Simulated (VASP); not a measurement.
# BaP (P6_3mc) in VASP: a series of runs

The runs below take BaP through single point, with PBE.

Program: VASP 6.6.1. These are calculated values, not measurements. Logs are shortened: lines on timing, memory, paths and dates and some standing lists are left out, and cuts for length are marked.

### Step 1. The structure

Symmetry: P6_3mc, No. 186, hexagonal system. Conventional cell: a = 4.189 Å, b = 4.189 Å, c = 6.802 Å, α = 90.00°, β = 90.00°, γ = 120.00°. Ba (site symmetry 3m) has 4 P at 2.56 to 2.57 Å as nearest neighbours. Around P (site symmetry 3m) lie 4 Ba at 2.56 to 2.57 Å.

The cell was built by a generator and needn't be a form met in nature.

### Step 2. Single point, PBE

Contents of INCAR:

```
SYSTEM = BaP
PREC     = Accurate       ! precision mode
ENCUT    = 520            ! plane-wave cutoff, eV
EDIFF    = 1E-7           ! SCF threshold, eV
ISMEAR   = 1              ! smearing method
SIGMA    = 0.0271         ! smearing width, eV
LREAL    = .False.        ! projectors in reciprocal space
LASPH    = .True.         ! aspherical terms in the spheres
NELM     = 80             ! most SCF steps
ALGO     = Normal         ! electronic algorithm
ISIF     = 2              ! what is computed and relaxed
LWAVE    = .False.        ! write WAVECAR
LCHARG   = .False.        ! write CHGCAR
GGA      = PE             ! functional
NBANDS   = 23             ! bands
```

Contents of KPOINTS:

```
regular mesh
0
Gamma
  5 5 3
  0 0 0
```

Contents of POSCAR:

```
BaP
1.0
    4.1886420000      0.0000000000      0.0000000000
   -2.0943210000      3.6274720000      0.0000000000
    0.0000000000      0.0000000000      6.8020140000
Ba P
2 2
Direct
    0.3333300000      0.6666700000      0.0000000000
    0.6666600000      0.3333300000      0.5000000000
    0.3333300000      0.6666700000      0.3775000000
    0.6666600000      0.3333300000      0.8775000000
```

Potentials or basis: VASP PAW PBE potentials, release 64 (Ba_sv, P).

On the command line:

```sh
cat potpaw_PBE.64/Ba_sv/POTCAR potpaw_PBE.64/P/POTCAR > POTCAR
mpirun -np 1 vasp_std > vasp.out
```

OUTCAR:

```text
SYSTEM = BaP
   PREC = Accurate
   ENCUT = 520
   EDIFF = 1E-7
   ISMEAR = 1
   LREAL = .False.
   LASPH = .True.
   NELM = 80
   ISIF = 2
   GGA = PE

 ion  position               nearest neighbor table
   1  0.333  0.667  0.000-   4 2.56   4 2.56   4 2.56   3 2.57   2 4.17   2 4.17   2 4.17   2 4.17
                             2 4.17   2 4.17
   2  0.667  0.333  0.500-   3 2.56   3 2.56   3 2.56   4 2.57   1 4.17   1 4.17   1 4.17   1 4.17
                             1 4.17   1 4.17
   3  0.333  0.667  0.377-   2 2.56   2 2.56   2 2.56   1 2.57
   4  0.667  0.333  0.877-   1 2.56   1 2.56   1 2.56   2 2.57

  LATTYP: Found a hexagonal cell.
 ALAT       =     4.1886420000
 C/A-ratio  =     1.6239186830

  Lattice vectors:

 A1 = (   4.1886420000,   0.0000000000,   0.0000000000)
 A2 = (  -2.0943210000,   3.6274720000,   0.0000000000)
 A3 = (   0.0000000000,   0.0000000000,   6.8020140000)

Analysis of symmetry for initial positions (statically):
=====================================================================
 Subroutine PRICEL returns:
 Original cell was already a primitive cell.

 Routine SETGRP: Setting up the symmetry group for a
 hexagonal supercell.

 Subroutine GETGRP returns: Found  4 space group operations
 (whereof  1 operations were pure point group operations)
 out of a pool of 24 trial point group operations.

The static configuration has the point symmetry C_1 .
 The point group associated with its full space group is C_2v.

Analysis of symmetry for dynamics (positions and initial velocities):
=====================================================================
 Subroutine PRICEL returns:
 Original cell was already a primitive cell.

 Routine SETGRP: Setting up the symmetry group for a
 hexagonal supercell.

 Subroutine GETGRP returns: Found  4 space group operations
 (whereof  1 operations were pure point group operations)
 out of a pool of 24 trial point group operations.

The dynamic configuration has the point symmetry C_1 .
 The point group associated with its full space group is C_2v.

 Subroutine INISYM returns: Found  4 space group operations
 (whereof  1 operations are pure point group operations),
 and found     1 'primitive' translations

----------------------------------------------------------------------------------------

                                     Primitive cell

  volume of cell :     103.3510

  direct lattice vectors                    reciprocal lattice vectors
     4.188642000  0.000000000  0.000000000     0.238740862  0.137837039  0.000000000
    -2.094321000  3.627472000  0.000000000     0.000000000  0.275674078  0.000000000
     0.000000000  0.000000000  6.802014000     0.000000000  0.000000000  0.147015281

  length of vectors
     4.188642000  4.188643404  6.802014000     0.275674171  0.275674078  0.147015281

  position of ions in fractional coordinates (direct lattice)
     0.333330000  0.666670000  0.000000000
     0.666660000  0.333330000  0.500000000
     0.333330000  0.666670000  0.377500000
     0.666660000  0.333330000  0.877500000

  ion indices of the primitive-cell ions
   primitive index   ion index
                 1           1
                 2           2
                 3           3
                 4           4

----------------------------------------------------------------------------------------

 KPOINTS: regular mesh

Automatic generation of k-mesh.
 Grid dimensions read from file:
 generate k-points for:    5    5    3

 Generating k-lattice:

  Cartesian coordinates                     Fractional coordinates (reciprocal lattice)
     0.047748172  0.027567408  0.000000000     0.200000000 -0.000000000  0.000000000
     0.000000000  0.055134816  0.000000000     0.000000000  0.200000000  0.000000000
     0.000000000  0.000000000  0.049005094     0.000000000  0.000000000  0.333333333

  Length of vectors
     0.055134834  0.055134816  0.049005094

  Shift w.r.t. Gamma in fractional coordinates (k-lattice)
     0.000000000  0.000000000  0.000000000

 Subroutine IBZKPT returns following result:
 ===========================================

 Found     18 irreducible k-points:

 Following reciprocal coordinates:
            Coordinates               Weight
  0.000000  0.000000  0.000000      1.000000
  0.200000  0.000000  0.000000      4.000000
  0.000000  0.200000  0.000000      2.000000
  0.400000  0.000000  0.000000      4.000000
  0.000000  0.400000  0.000000      2.000000
  0.200000  0.200000  0.000000      4.000000
[... 10 lines left out ...]
  0.400000  0.200000  0.333333      8.000000
 -0.200000 -0.400000  0.333333      4.000000
   k-points           NKPTS =     18   k-points in BZ     NKDIM =     18   number of bands    NBANDS=     23
   number of dos      NEDOS =    301   number of ions     NIONS =      4
   total plane-waves  NPLWV =  55296
   dimension x,y,z NGX =    32 NGY =   32 NGZ =   54
   dimension x,y,z NGXF=    64 NGYF=   64 NGZF=  108
   ions per type =               2   2
   NGX,Y,Z   is equivalent  to a cutoff of  12.70, 12.70, 13.20 a.u.
   NGXF,Y,Z  is equivalent  to a cutoff of  25.40, 25.40, 26.40 a.u.
 SYSTEM =  BaP
   PREC   = accura    normal or accurate (medium, high low for compatibility)
   ISTART =      0    job   : 0-new  1-cont  2-samecut
   ICHARG =      2    charge: 1-file 2-atom 10-const
   ISPIN  =      1    spin polarized calculation?
   LNONCOLLINEAR =      F non collinear calculations
   LSORBIT =      F    spin-orbit coupling
   LASPH  =      T    aspherical Exc in radial PAW
   ENCUT  =  520.0 eV  38.22 Ry    6.18 a.u.   7.79  7.79 12.65*2*pi/ulx,y,z
   NELM   =     80;   NELMIN=  2; NELMDL= -5     # of ELM steps
   EDIFF  = 0.1E-06   stopping-criterion for ELM
   LREAL  =      F    real-space projection
   EDIFFG = 0.1E-05   stopping-criterion for IOM
   NSW    =      0    number of steps for IOM
   IBRION =     -1    ionic relax: 0-MD 1-quasi-New 2-CG
   NFREE  =      0    steps in history (QN), initial steepest desc. (CG)
   ISIF   =      2    stress and relaxation
   ISYM   =      2    0-nonsym 1-usesym 2-fastsym
   POTIM  = 0.5000    time-step for ionic-motion
   TEBEG  =    0.0;   TEEND  =   0.0 temperature during run
   PSTRESS=    0.0 pullay stress
   NELECT =      30.0000    total number of electrons
   NUPDOWN=      -1.0000    fix difference up-down
   EMIN   =  10.00;   EMAX   =-10.00  energy-range for DOS
   EFERMI =   0.00;   METHOD = LEGACY
   ISMEAR =     1;   SIGMA  =   0.03  broadening in eV -4-tet -1-fermi 0-gaus
   EFERMI_NEDOS =   21; number of points for ismear=-14 and -15
   IALGO  =     38    algorithm
   IMIX   =      4    mixing-type and parameters
     AMIX     =   0.40;   BMIX     =  1.00
     AMIX_MAG =   1.60;   BMIX_MAG =  1.00
  volume/ion in A,a.u.               =      25.84       174.36
  Fermi-wavevector in a.u.,A,eV,Ry     =   1.083953  2.048373 15.986210  1.174953
  Thomas-Fermi vector in A             =   2.220031
   LORBIT       =      0    0 simple, 1 ext, 2 COOP (PROOUT), +10 PAW based schemes
   GGA     = PE    functional components
   LHFCALC =     F    Hartree Fock is set to
   AEXX    =    0.0000 exact exchange contribution
   IVDW    =     0    specifies the selected vdW correction
   LEPSILON=     F    determine dielectric tensor
   LRPA    =     F    only Hartree local field effects (RPA)
 non-spin polarized calculation
 Methfessel and Paxton  Order N= 1 SIGMA  =   0.03
  energy-cutoff  :      520.00
  volume of cell :      103.35
 maximum number of plane-waves:      2788
   NGX = 15   NGY = 15   NGZ = 25

 number of electron      29.9999998 magnetization

 Free energy of the ion-electron system (eV)
  ---------------------------------------------------
  ext. energy  EPLUGINS =         0.00000000
  ---------------------------------------------------
  free energy    TOTEN  =        -9.61910492 eV

  energy without entropy =       -9.61694525  energy(sigma->0) =       -9.61838503

 E-fermi :   3.7017     XC(G=0):  -9.5249

 val. band max:        3.6997119169   @ k =  -0.4000   0.2000   0.3333
 cond. band min:       3.8201811306   @ k =   0.4000   0.0000   0.3333
 fundamental gap:      0.1204692137
 Fermi energy:         3.7016929135

 k-point     1 :       0.0000    0.0000    0.0000
  band No.  band energies     occupation
      1     -22.7933      2.00000
      2     -22.6125      2.00000
      3     -10.0195      2.00000
      4      -8.2132      2.00000
      5      -8.2131      2.00000
      6      -7.9705      2.00000
[... 15 lines left out ...]
     22       8.8925      0.00000
     23       9.5110      0.00000

 k-point     2 :       0.2000    0.0000    0.0000
  band No.  band energies     occupation
      1     -22.7389      2.00000
      2     -22.5869      2.00000
      3      -9.9821      2.00000
      4      -8.8266      2.00000
      5      -8.6537      2.00000
      6      -8.3408      2.00000
[... 15 lines left out ...]
     22       9.8609      0.00000
     23      10.4576      0.00000

 k-point     3 :       0.0000    0.2000    0.0000
  band No.  band energies     occupation
      1     -22.7389      2.00000
      2     -22.5869      2.00000
      3      -9.9821      2.00000
      4      -8.8267      2.00000
      5      -8.6537      2.00000
      6      -8.3408      2.00000
[... 15 lines left out ...]
     22       9.8608      0.00000
     23      10.4576      0.00000
[... 339 lines left out ...]
 k-point    17 :       0.4000    0.2000    0.3333
  band No.  band energies     occupation
      1     -22.5854      2.00000
      2     -22.5665      2.00000
      3     -10.1300      2.00000
      4     -10.0411      2.00000
      5      -8.7705      2.00000
      6      -8.5596      2.00000
[... 15 lines left out ...]
     22       9.9263      0.00000
     23      10.5448      0.00000

 k-point    18 :      -0.2000   -0.4000    0.3333
  band No.  band energies     occupation
      1     -22.5854      2.00000
      2     -22.5665      2.00000
      3     -10.1300      2.00000
      4     -10.0411      2.00000
      5      -8.7705      2.00000
      6      -8.5596      2.00000
[... 15 lines left out ...]
     22       9.9263      0.00000
     23      10.5449      0.00000

------------------------ aborting loop because EDIFF is reached ----------------------------------------

  FORCE on cell =-STRESS in cart. coord.  units (eV):
  Direction    XX          YY          ZZ          XY          YZ          ZX
  --------------------------------------------------------------------------------------
  -------------------------------------------------------------------------------------
  Total       23.3919060     23.3930586     24.1398180      0.0000000      0.0000000      0.0000000
  in kB      362.6280205    362.6458877    374.2223667      0.0000000      0.0000000      0.0000000
  external PRESSURE =     366.4987583 kB  Pullay stress =       0.0000000 kB

 VOLUME and BASIS-vectors are now :
 -----------------------------------------------------------------------------
  energy-cutoff  :      520.00
  volume of cell :      103.35
      direct lattice vectors                 reciprocal lattice vectors
     4.188642000  0.000000000  0.000000000     0.238740862  0.137837039  0.000000000
    -2.094321000  3.627472000  0.000000000     0.000000000  0.275674078  0.000000000
     0.000000000  0.000000000  6.802014000     0.000000000  0.000000000  0.147015281

 POSITION                                       TOTAL-FORCE (eV/Angst)
 -----------------------------------------------------------------------------------
     -0.00002      2.41833      0.00000         0.000000     -0.000119     -0.123822
      2.09430      1.20915      3.40101        -0.000000      0.000119     -0.123822
     -0.00002      2.41833      2.56776        -0.000000     -0.000160      0.123822
      2.09430      1.20915      5.96877         0.000000      0.000160      0.123822
 -----------------------------------------------------------------------------------
    total drift:                                0.000000      0.000000     -0.000407

  FREE ENERGIE OF THE ION-ELECTRON SYSTEM (eV)
  ---------------------------------------------------
  free  energy   TOTEN  =        -9.6191049239 eV

  energy  without entropy=       -9.6169452501  energy(sigma->0) =       -9.61838503
```

Run time: 30 s. Hardware: 1 thread of AMD EPYC 9R45 (Zen 5), shared host; peak memory 0.2 GiB.

What came out:

* Free energy: -9.6191 eV
* Pressure: 36.6 GPa
* Largest force: 0.124 eV/Å
* Band gap on the k mesh: none (metal or under the smearing width)

Forces in eV/Å, atoms in the order of the input:
```
Ba   0.000  0.000 -0.124
Ba   0.000  0.000 -0.124
P    0.000  0.000  0.124
P    0.000  0.000  0.124
```

Levels at points of the mesh, in eV from the Fermi level:
```tsv
k point	band 13	band 14	band 15	band 16	band 17	band 18
(0.00, 0.00, 0.00)	-1.77	-1.10	-1.10	-0.07	2.92	2.92
```

Caveat: the pressure on the cell as given is tens of GPa. The run has no spin-orbit coupling, so splittings on Ba are missing.

### Step 3. Single point, PBE

Contents of INCAR:

```
PREC = Accurate
ENCUT = 520
EDIFF = 1E-6
ISMEAR = 1
SIGMA = 0.0271
LREAL = F
LASPH = T
NELM = 80
ALGO = Normal
ISIF = 2
LWAVE = F
LCHARG = F
GGA = PE
NBANDS = 23
```

Contents of KPOINTS:

```
regular mesh
0
Gamma
  5 5 3
```

POSCAR is that of step 2.

Potentials or basis: VASP PAW PBE potentials, release 64 (Ba_sv, P).

On the command line:

```sh
cat potpaw_PBE.64/Ba_sv/POTCAR potpaw_PBE.64/P/POTCAR > POTCAR
mpirun -np 1 vasp_std > vasp.out
```

Run time: 28 s. Hardware: 1 thread of AMD EPYC 9R45 (Zen 5), shared host; peak memory 0.2 GiB.

The run converged. Its results:

```yaml
Free_energy: -9.6191 eV
Pressure: 36.7 GPa
Largest_force: 0.124 eV/Å
Band_gap_on_the_k_mesh: none (metal or under the smearing width)
```

Forces on the atoms (eV/Å):
```
Ba   0.000  0.000 -0.124
Ba   0.000  0.000 -0.124
P    0.000  0.000  0.124
P    0.000  0.000  0.124
```

Stress tensor (GPa, compression positive):
```
36.26  0.00  0.00
 0.00 36.27  0.00
 0.00  0.00 37.42
```

Levels at points of the mesh, in eV from the Fermi level:
| k point | band 12 | band 13 | band 14 | band 15 | band 16 | band 17 | band 18 | band 19 |
| --- | --- | --- | --- | --- | --- | --- | --- | --- |
| (0.00, 0.00, 0.00) | -1.96 | -1.77 | -1.10 | -1.10 | -0.07 | 2.92 | 2.92 | 3.23 |

Caveat: the pressure on the cell as given is tens of GPa.

[end of part 1 of 2]
